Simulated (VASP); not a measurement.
Calculation: LDA (Ceperley-Alder, Perdew-Zunger), VASP's LDA PAW potentials (set 64) (plane waves; VASP 6.6.1).

The input files of a VASP run:

### POSCAR
```
Rb2O2
1
   -2.0778150000     2.9591920000     3.4992950000
    2.0778150000    -2.9591920000     3.4992950000
    2.0778150000     2.9591920000    -3.4992950000
Rb O
2 2
Direct
  0.7500000000   0.7500000000   0.0000000000
  0.2500000000   0.2500000000   0.0000000000
  0.6250000000   0.0000000000   0.6250000000
  0.3750000000   0.0000000000   0.3750000000
```

**KPOINTS**
```
K-points
0
gamma
5 5 5
0 0 0
```

INCAR:
```
! general
SYSTEM  =Rb2O2
PREC    =Accurate
ENCUT   =400   ! plane-wave cut-off (eV)
LREAL   =.False.
LASPH   =.True.   ! aspherical one-centre terms

! electronic loop
EDIFF   =1E-8   ! SCF stop (eV)
NELM    =100   ! most electronic steps
ALGO    =Normal   ! blocked Davidson
LMAXMIX =4

! smearing
ISMEAR  =0   ! Gaussian
SIGMA   =0.2   ! width (eV)

! ions
IBRION  =8   ! DFPT with symmetry
NSW     =1
ISIF    =2   ! forces and stress, cell fixed

! output
LWAVE   =.False.
LCHARG  =.False.

! other
LEPSILON=.True.
```

POTCAR, in this order: Rb_sv O (LDA.64 set). Program: vasp_std.

What VASP printed:

### OUTCAR
```


 HEAD OF MICROSCOPIC STATIC DIELECTRIC TENSOR (INDEPENDENT PARTICLE, excluding Hartree and local field effects)
 ------------------------------------------------------
           3.053850     0.000000     0.000000
          -0.000000     3.467063     0.000000
           0.000000     0.000000     2.952348
 ------------------------------------------------------

 MACROSCOPIC STATIC DIELECTRIC TENSOR (including local field effects in DFT)
 ------------------------------------------------------
           2.798527     0.000000     0.000000
          -0.000000     3.031353     0.000000
           0.000000     0.000000     2.725265
 ------------------------------------------------------

 PIEZOELECTRIC TENSOR (including local field effects)  for field in x, y, z        (e  Angst)
          XX          YY          ZZ          XY          YZ          ZX
  --------------------------------------------------------------------------------
  x     0.00000     0.00000     0.00000     0.00000     0.00000     0.00000
  y     0.00000     0.00000     0.00000     0.00000     0.00000     0.00000
  z     0.00000     0.00000     0.00000     0.00000     0.00000     0.00000

 PIEZOELECTRIC TENSOR (including local field effects)  for field in x, y, z        (C/m^2)
          XX          YY          ZZ          XY          YZ          ZX
  --------------------------------------------------------------------------------
  x     0.00000     0.00000     0.00000     0.00000     0.00000     0.00000
  y     0.00000     0.00000     0.00000     0.00000     0.00000     0.00000
  z     0.00000     0.00000     0.00000     0.00000     0.00000     0.00000

 BORN EFFECTIVE CHARGES (including local field effects) (in |e|, cummulative output)
 ---------------------------------------------------------------------------------
 ion    1
    1     1.21076     0.00000     0.00000
    2     0.00000     1.18153     0.00000
    3     0.00000     0.00000     1.15834
 ion    2
    1     1.21076     0.00000     0.00000
    2     0.00000     1.18153     0.00000
    3     0.00000     0.00000     1.15834
 ion    3
    1    -1.21076     0.00000     0.00000
    2     0.00000    -1.18153     0.00000
    3     0.00000     0.00000    -1.15834
 ion    4
    1    -1.21076     0.00000     0.00000
    2     0.00000    -1.18153     0.00000
    3     0.00000     0.00000    -1.15834

   1 f  =   26.558187 THz   166.870011 2PiTHz  885.885764 cm-1   109.835787 meV

   2 f  =    7.252716 THz    45.570157 2PiTHz  241.924556 cm-1    29.994809 meV

   3 f  =    5.544341 THz    34.836124 2PiTHz  184.939321 cm-1    22.929543 meV

   4 f  =    5.499322 THz    34.553258 2PiTHz  183.437628 cm-1    22.743357 meV

   5 f  =    5.299645 THz    33.298652 2PiTHz  176.777130 cm-1    21.917561 meV

   6 f  =    3.887525 THz    24.426040 2PiTHz  129.673876 cm-1    16.077504 meV

   7 f  =    3.311211 THz    20.804949 2PiTHz  110.450094 cm-1    13.694060 meV

   8 f  =    3.167589 THz    19.902551 2PiTHz  105.659408 cm-1    13.100091 meV

   9 f  =    2.507052 THz    15.752274 2PiTHz   83.626261 cm-1    10.368330 meV

  10 f/i=    0.001650 THz     0.010368 2PiTHz    0.055042 cm-1     0.006824 meV

  11 f/i=    0.003564 THz     0.022392 2PiTHz    0.118876 cm-1     0.014739 meV

  12 f/i=    0.004923 THz     0.030932 2PiTHz    0.164214 cm-1     0.020360 meV

 MACROSCOPIC STATIC DIELECTRIC TENSOR IONIC CONTRIBUTION
 ------------------------------------------------------
           3.642713     0.000000    -0.000000
           0.000000     3.524364    -0.000000
          -0.000000    -0.000000     3.640903
 ------------------------------------------------------

 ELASTIC MODULI CONTR FROM IONIC RELAXATION (kBar)
 Direction    XX          YY          ZZ          XY          YZ          ZX
 --------------------------------------------------------------------------------
 XX         -63.8242     28.9214    -61.1512     -0.0000     -0.0000      0.0000
 YY          28.9214   -803.5354     68.6782     -0.0000     -0.0000     -0.0000
 ZZ         -61.1512     68.6782    -60.7135     -0.0000     -0.0000      0.0000
 XY          -0.0000     -0.0000     -0.0000    -19.9117      0.0000      0.0000
 YZ          -0.0000     -0.0000     -0.0000      0.0000    -36.7948      0.0000
 ZX           0.0000     -0.0000      0.0000      0.0000      0.0000    -96.1813
 --------------------------------------------------------------------------------

 PIEZOELECTRIC TENSOR IONIC CONTR  for field in x, y, z        (C/m^2)
          XX          YY          ZZ          XY          YZ          ZX
  --------------------------------------------------------------------------------
  x    -0.00000    -0.00000     0.00000    -0.00000     0.00000     0.00000
  y     0.00000     0.00000     0.00000     0.00000     0.00000     0.00000
  z     0.00000     0.00000     0.00000     0.00000     0.00000     0.00000
```
(Selected blocks of OUTCAR.)

At this cut-off the stress carries a Pulay error, which pulls relaxed volumes low. The dielectric response may not be converged in the k-mesh; for small gaps it tends to come out too large.

The structure comes from a measured Rb2O2 entry of the Crystallography Open Database, whose conditions weren't checked. The cell was not relaxed at this level. The run is one of a series of settings (EDIFF = 1E-8, IBRION = 8, LEPSILON = .TRUE., NSW = 1 against the base run), some of them coarse on purpose.
